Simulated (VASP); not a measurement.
A cell of Tb (hcp) near equilibrium:

```xyz
2
Lattice="1.8217 -3.1553 0.0000 1.8217 3.1553 0.0000 0.0000 0.0000 5.6470" Properties=species:S:1:pos:R:3 pbc="T T T"
Tb     1.8217     1.0518     1.4117
Tb     1.8217    -1.0518     4.2352
```

The numbers are results of PBE GGA, VASP's PBE PAW potentials (set 64) (plane waves; VASP), not measurements.

The 4f electrons are frozen in the core of the lanthanide potential, so the 4f levels and their magnetism are missing.

| run | ΔE (meV/atom) | σxx | σyy | σzz | largest shear component, with its sign (GPa) | largest force (eV/Å) |
|---|---|---|---|---|---|---|
| as it is | 0.0 | 0.05 | 0.05 | 0.02 | 0.00 | 0.000 |
| after one change | 20.3 | -0.22 | -0.22 | 0.75 | 0.00 | 0.537 |
Stress is in GPa, positive when the cell is compressed.

**Question.** Which change was made?
(A) uniaxial strain of +4.0 % along z
(B) atom 2 (Tb) moved by -0.150 Å along z
(C) uniaxial strain of +1.5 % along y with the ions relaxed
(D) atom 1 (Tb) moved by -0.200 Å along x

**Answer.** B, atom 2 (Tb) moved by -0.150 Å along z

The crystal is elemental Tb, a metal, in the hcp structure.
